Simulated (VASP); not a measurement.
A convergence study with VASP on CuAu (L1_0): a few settings are varied, all else stays as given below, so the limit is that of these other settings.

```
CELL_PARAMETERS angstrom
      2.80000     0.00000     0.00000
      0.00000     2.80000     0.00000
      0.00000     0.00000     3.67000
ATOMIC_POSITIONS crystal
  Cu 0.00000 0.00000 0.00000
  Au 0.50000 0.50000 0.50000
```

Calculation: PBE GGA, VASP's PBE PAW potentials (set 64) (plane waves; VASP). The last row used: 550 eV cut-off, 21×21×15 Γ-centred mesh, second-order Methfessel-Paxton smearing of 0.40 eV, potentials Cu Au.

| setting | E (eV/atom) | pressure (GPa) | irreducible k-points |
|---|---|---|---|
| ISMEAR = -1, SIGMA = 0.01, 7×7×5 mesh | -3.5345 | 6.52 | 30 |
| ISMEAR = -1, SIGMA = 0.2, 7×7×5 mesh | -3.5327 | 6.71 | 30 |
| ISMEAR = 0, SIGMA = 0.01, 7×7×5 mesh | -3.5344 | 6.52 | 30 |
| ISMEAR = 0, SIGMA = 0.2, 7×7×5 mesh | -3.5351 | 6.54 | 30 |
| ISMEAR = 1, SIGMA = 0.01, 7×7×5 mesh | -3.5344 | 6.52 | 30 |
| ISMEAR = 1, SIGMA = 0.2, 7×7×5 mesh | -3.5352 | 6.49 | 30 |
| ISMEAR = 2, SIGMA = 0.01, 7×7×5 mesh | -3.5344 | 6.52 | 30 |
| ISMEAR = 2, SIGMA = 0.2, 7×7×5 mesh | -3.5349 | 6.48 | 30 |
| ISMEAR = -1, SIGMA = 0.05, 15×15×11 mesh | -3.5175 | 6.71 | 216 |
| ISMEAR = -1, SIGMA = 0.2, 15×15×11 mesh | -3.5185 | 6.93 | 216 |
| ISMEAR = 0, SIGMA = 0.05, 15×15×11 mesh | -3.5173 | 6.67 | 216 |
| ISMEAR = 0, SIGMA = 0.2, 15×15×11 mesh | -3.5179 | 6.72 | 216 |
| ISMEAR = 1, SIGMA = 0.05, 15×15×11 mesh | -3.5173 | 6.67 | 216 |
| ISMEAR = 1, SIGMA = 0.2, 15×15×11 mesh | -3.5175 | 6.69 | 216 |
| ISMEAR = 2, SIGMA = 0.05, 15×15×11 mesh | -3.5173 | 6.68 | 216 |
| ISMEAR = 2, SIGMA = 0.2, 15×15×11 mesh | … | 6.69 | 216 |
| ISMEAR = -1, SIGMA = 0.05, 21×21×15 mesh | -3.5180 | 6.73 | 528 |
| ISMEAR = -1, SIGMA = 0.4, 21×21×15 mesh | -3.5052 | 7.77 | 528 |
| ISMEAR = 0, SIGMA = 0.05, 21×21×15 mesh | -3.5179 | 6.71 | 528 |
| ISMEAR = 0, SIGMA = 0.4, 21×21×15 mesh | -3.5188 | 6.86 | 528 |
| ISMEAR = 1, SIGMA = 0.05, 21×21×15 mesh | -3.5179 | 6.69 | 528 |
| ISMEAR = 1, SIGMA = 0.4, 21×21×15 mesh | -3.5185 | 6.74 | 528 |
| ISMEAR = 2, SIGMA = 0.05, 21×21×15 mesh | -3.5179 | 6.68 | 528 |
| ISMEAR = 2, SIGMA = 0.4, 21×21×15 mesh | … | 6.74 | 528 |

**Question.** Complete the blanks.

**Answer.** 
- ISMEAR = 2, SIGMA = 0.2, 15×15×11 mesh, E (eV/atom): -3.5174
- ISMEAR = 2, SIGMA = 0.4, 21×21×15 mesh, E (eV/atom): -3.5182

Left out are rungs that failed or repeat a setting and relaxations that didn't move; long series are thinned to 24 rows.

The compound is CuAu in the L1_0 structure. The cell was not relaxed at this level.
